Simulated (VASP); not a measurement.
# C in VASP: single point with LDA

Aim: the single point of C with LDA.

All numbers are computed with VASP 6.6.1; they aren't measurements. Logs are shortened: lines on timing, memory, paths and dates and some standing lists are left out, and cuts for length are marked.

### Step 1. The cell of the first run

The cell holds a single atom in a box, 1 atom: a = 14.000 Å, b = 14.400 Å, c = 14.800 Å, α = 90.00°, β = 90.00°, γ = 90.00°.

### Step 2. Single point, LDA, collinear spin

Input file INCAR:

```
SYSTEM = C
PREC = Accurate
ENCUT = 520
EDIFF = 1E-6
ISMEAR = -1
SIGMA = 0.01
LREAL = .FALSE.
LASPH = .TRUE.
NELM = 200
ALGO = Normal
ISIF = 2
LWAVE = .FALSE.
LCHARG = .FALSE.
ISPIN = 2
MAGMOM = 2
LORBIT = 11
GGA = CA
NBANDS = 12
ISYM = 0
GGA_COMPAT = .FALSE.
```

Input file KPOINTS:

```
regular mesh
0
G
  1 1 1
  0 0 0
```

Input file POSCAR:

```
C
1.0
   14.0000000000      0.0000000000      0.0000000000
    0.0000000000     14.4000000000      0.0000000000
    0.0000000000      0.0000000000     14.8000000000
C
1
Direct
    0.5000000000      0.5000000000      0.5000000000
```

Potentials or basis: VASP PAW LDA potentials, release 64 (C).

On the command line:

```sh
$ cat potpaw_LDA.64/C/POTCAR > POTCAR
$ mpirun -np 1 vasp_gam > vasp.out
```

OUTCAR:

```text
SYSTEM = C
   PREC = Accurate
   ENCUT = 520
   EDIFF = 1E-6
   ISMEAR = -1
   LREAL = .FALSE.
   LASPH = .TRUE.
   NELM = 200
   ISIF = 2
   ISPIN = 2
   LORBIT = 11
   GGA = CA
   ISYM = 0

 ion  position               nearest neighbor table
   1  0.500  0.500  0.500-

IMPORTANT INFORMATION: All symmetrisations will be switched off!
NOSYMM: (Re-)initialisation of all symmetry stuff for point group C_1.

----------------------------------------------------------------------------------------

                                     Primitive cell

  volume of cell :    2983.6800

  direct lattice vectors                    reciprocal lattice vectors
    14.000000000  0.000000000  0.000000000     0.071428571  0.000000000  0.000000000
     0.000000000 14.400000000  0.000000000     0.000000000  0.069444444  0.000000000
     0.000000000  0.000000000 14.800000000     0.000000000  0.000000000  0.067567568

  length of vectors
    14.000000000 14.400000000 14.800000000     0.071428571  0.069444444  0.067567568

  position of ions in fractional coordinates (direct lattice)
     0.500000000  0.500000000  0.500000000

  ion indices of the primitive-cell ions
   primitive index   ion index
                 1           1

----------------------------------------------------------------------------------------

 KPOINTS: regular mesh

Automatic generation of k-mesh.
 Grid dimensions read from file:
 generate k-points for:    1    1    1

 Generating k-lattice:

  Cartesian coordinates                     Fractional coordinates (reciprocal lattice)
     0.071428571  0.000000000  0.000000000     1.000000000  0.000000000  0.000000000
     0.000000000  0.069444444  0.000000000     0.000000000  1.000000000  0.000000000
     0.000000000  0.000000000  0.067567568     0.000000000  0.000000000  1.000000000

  Length of vectors
     0.071428571  0.069444444  0.067567568

  Shift w.r.t. Gamma in fractional coordinates (k-lattice)
     0.000000000  0.000000000  0.000000000

 Subroutine IBZKPT returns following result:
 ===========================================

 Found      1 irreducible k-points:

 Following reciprocal coordinates:
            Coordinates               Weight
  0.000000  0.000000  0.000000      1.000000
   k-points           NKPTS =      1   k-points in BZ     NKDIM =      1   number of bands    NBANDS=     12
   number of dos      NEDOS =    301   number of ions     NIONS =      1
   total plane-waves  NPLWV = ******
   dimension x,y,z NGX =   108 NGY =  108 NGZ =  112
   dimension x,y,z NGXF=   216 NGYF=  216 NGZF=  224
   ions per type =               1
   NGX,Y,Z   is equivalent  to a cutoff of  12.82, 12.47, 12.58 a.u.
   NGXF,Y,Z  is equivalent  to a cutoff of  25.65, 24.94, 25.16 a.u.
 SYSTEM =  C
   PREC   = accura    normal or accurate (medium, high low for compatibility)
   ISTART =      0    job   : 0-new  1-cont  2-samecut
   ICHARG =      2    charge: 1-file 2-atom 10-const
   ISPIN  =      2    spin polarized calculation?
   LNONCOLLINEAR =      F non collinear calculations
   LSORBIT =      F    spin-orbit coupling
   LASPH  =      T    aspherical Exc in radial PAW
   ENCUT  =  520.0 eV  38.22 Ry    6.18 a.u.  26.03 26.77 27.52*2*pi/ulx,y,z
   NELM   =    200;   NELMIN=  2; NELMDL= -5     # of ELM steps
   EDIFF  = 0.1E-05   stopping-criterion for ELM
   LREAL  =      F    real-space projection
   EDIFFG = 0.1E-04   stopping-criterion for IOM
   NSW    =      0    number of steps for IOM
   IBRION =     -1    ionic relax: 0-MD 1-quasi-New 2-CG
   NFREE  =      0    steps in history (QN), initial steepest desc. (CG)
   ISIF   =      2    stress and relaxation
   ISYM   =      0    0-nonsym 1-usesym 2-fastsym
   POTIM  = 0.5000    time-step for ionic-motion
   TEBEG  =    0.0;   TEEND  =   0.0 temperature during run
   PSTRESS=    0.0 pullay stress
   NELECT =       4.0000    total number of electrons
   NUPDOWN=      -1.0000    fix difference up-down
   EMIN   =  10.00;   EMAX   =-10.00  energy-range for DOS
   EFERMI =   0.00;   METHOD = LEGACY
   ISMEAR =    -1;   SIGMA  =   0.01  broadening in eV -4-tet -1-fermi 0-gaus
   EFERMI_NEDOS =   21; number of points for ismear=-14 and -15
   IALGO  =     38    algorithm
   IMIX   =      4    mixing-type and parameters
     AMIX     =   0.40;   BMIX     =  1.00
     AMIX_MAG =   1.60;   BMIX_MAG =  1.00
  volume/ion in A,a.u.               =    2983.68     20134.87
  Fermi-wavevector in a.u.,A,eV,Ry     =   0.180514  0.341122  0.443350  0.032585
  Thomas-Fermi vector in A             =   0.905961
   LORBIT       =     11    0 simple, 1 ext, 2 COOP (PROOUT), +10 PAW based schemes
   GGA     = CA    functional components
   LHFCALC =     F    Hartree Fock is set to
   AEXX    =    0.0000 exact exchange contribution
   IVDW    =     0    specifies the selected vdW correction
   LEPSILON=     F    determine dielectric tensor
   LRPA    =     F    only Hartree local field effects (RPA)
 spin polarized calculation
  energy-cutoff  :      520.00
  volume of cell :     2983.68
 maximum number of plane-waves:     40220
 NGX is ok and might be reduce to   108
   NGX = 53   NGY = 53   NGZ = 55

 number of electron       4.0000000 magnetization       1.9999999

 Free energy of the ion-electron system (eV)
  ---------------------------------------------------
  ext. energy  EPLUGINS =         0.00000000
  ---------------------------------------------------
  free energy    TOTEN  =        -1.14706419 eV

  energy without entropy =       -1.12796876  energy(sigma->0) =       -1.13751648

 E-fermi :  -6.1005     XC(G=0):  -0.2115

 val. band max:       -6.1074665195   @ k =   0.0000   0.0000   0.0000
 cond. band min:      -3.8445124371   @ k =   0.0000   0.0000   0.0000
 fundamental gap:      2.2629540824
 Fermi energy:        -6.1005373435

 spin component 1

 k-point     1 :       0.0000    0.0000    0.0000
  band No.  band energies     occupation
      1     -14.3793      1.00000
      2      -6.1075      0.66670
      3      -6.1075      0.66668
      4      -6.1075      0.66662
      5      -0.2204      0.00000
      6       0.3854      0.00000
      7       0.5513      0.00000
      8       0.5835      0.00000
      9       0.6183      0.00000
     10       0.6643      0.00000
     11       0.7129      0.00000
     12       1.2025      0.00000
 Fermi energy:        -6.1005373435

 spin component 2

 k-point     1 :       0.0000    0.0000    0.0000
  band No.  band energies     occupation
      1     -11.9106      1.00000
      2      -3.8445      0.00000
      3      -3.8445      0.00000
      4      -3.8444      0.00000
      5      -0.1337      0.00000
      6       0.4885      0.00000
      7       0.6042      0.00000
      8       0.6396      0.00000
      9       0.6718      0.00000
     10       0.6777      0.00000
     11       0.7211      0.00000
     12       1.2889      0.00000

------------------------ aborting loop because EDIFF is reached ----------------------------------------

  FORCE on cell =-STRESS in cart. coord.  units (eV):
  Direction    XX          YY          ZZ          XY          YZ          ZX
  --------------------------------------------------------------------------------------
  -------------------------------------------------------------------------------------
  Total       -0.0066417     -0.0064969     -0.0065469     -0.0000379      0.0000570     -0.0000859
  in kB       -0.0035665     -0.0034887     -0.0035156     -0.0000203      0.0000306     -0.0000461
  external PRESSURE =      -0.0035236 kB  Pullay stress =       0.0000000 kB

 VOLUME and BASIS-vectors are now :
 -----------------------------------------------------------------------------
  energy-cutoff  :      520.00
  volume of cell :     2983.68
      direct lattice vectors                 reciprocal lattice vectors
    14.000000000  0.000000000  0.000000000     0.071428571  0.000000000  0.000000000
     0.000000000 14.400000000  0.000000000     0.000000000  0.069444444  0.000000000
     0.000000000  0.000000000 14.800000000     0.000000000  0.000000000  0.067567568

 POSITION                                       TOTAL-FORCE (eV/Angst)
 -----------------------------------------------------------------------------------
      7.00000      7.20000      7.40000        -0.000000     -0.000000      0.000001
 -----------------------------------------------------------------------------------
    total drift:                               -0.000000     -0.000000      0.000001

  FREE ENERGIE OF THE ION-ELECTRON SYSTEM (eV)
  ---------------------------------------------------
  free  energy   TOTEN  =        -1.1470641895 eV

  energy  without entropy=       -1.1279687646  energy(sigma->0) =       -1.13751648

 total charge

# of ion       s       p       d       tot
------------------------------------------
    1        1.037   0.959   0.000   1.996

 magnetization (x)

# of ion       s       p       d       tot
------------------------------------------
    1        0.031   0.959   0.000   0.990
```

OSZICAR:

```text
N       E                     dE             d eps       ncg     rms          rms(c)
DAV:   1     0.165401719529E+02    0.16540E+02   -0.60392E+02    56   0.133E+02
DAV:   2     0.485089274159E+01   -0.11689E+02   -0.86248E+01    76   0.175E+01
[... 26 lines left out ...]
DAV:  29    -0.114704112478E+01   -0.42478E-05   -0.27181E-07    48   0.139E-03    0.908E-03
DAV:  30    -0.114704971308E+01   -0.85883E-05   -0.18286E-07    60   0.119E-03    0.329E-03
DAV:  31    -0.114705806014E+01   -0.83471E-05   -0.18889E-07    76   0.109E-03    0.104E-03
DAV:  32    -0.114706207873E+01   -0.40186E-05   -0.90310E-08    68   0.684E-04    0.766E-04
DAV:  33    -0.114706356315E+01   -0.14844E-05   -0.19708E-08    60   0.268E-04    0.113E-03
DAV:  34    -0.114706418954E+01   -0.62638E-06   -0.94711E-09    56   0.243E-04
   1 F= -.11470642E+01 E0= -.11375165E+01  d E =-.190954E-01  mag=     2.0000
```

stdout:

```text
POSCAR found type information on POSCAR C
 POSCAR found :  1 types and       1 ions
 scaLAPACK will be used
 LDA part: xc-table for (Slater(with rela. corr.)+CA(PZ))
 , standard interpolation
 POSCAR, INCAR and KPOINTS ok, starting setup
 FFT: planning ... GRIDC
 FFT: planning ... GRID_SOFT
 FFT: planning ... GRID
 WAVECAR not read
 entering main loop
```

Run time: 6.8 min. Hardware: 1 thread of Intel Xeon 8481C, shared host; peak memory 1.6 GiB.

What came out:

```yaml
Free_energy: -1.1471 eV
Pressure: 0.0 GPa
Band_gap_on_the_k_mesh: zero (filled and empty bands touch)
Net_moment: 2.00 μB per cell
Site_moments: C +0.99 μB
Valence_electrons_inside_the_program's_atomic_spheres: C 2.00
```

The gap in the log of VASP goes by the Fermi energy; the results here count the filled bands.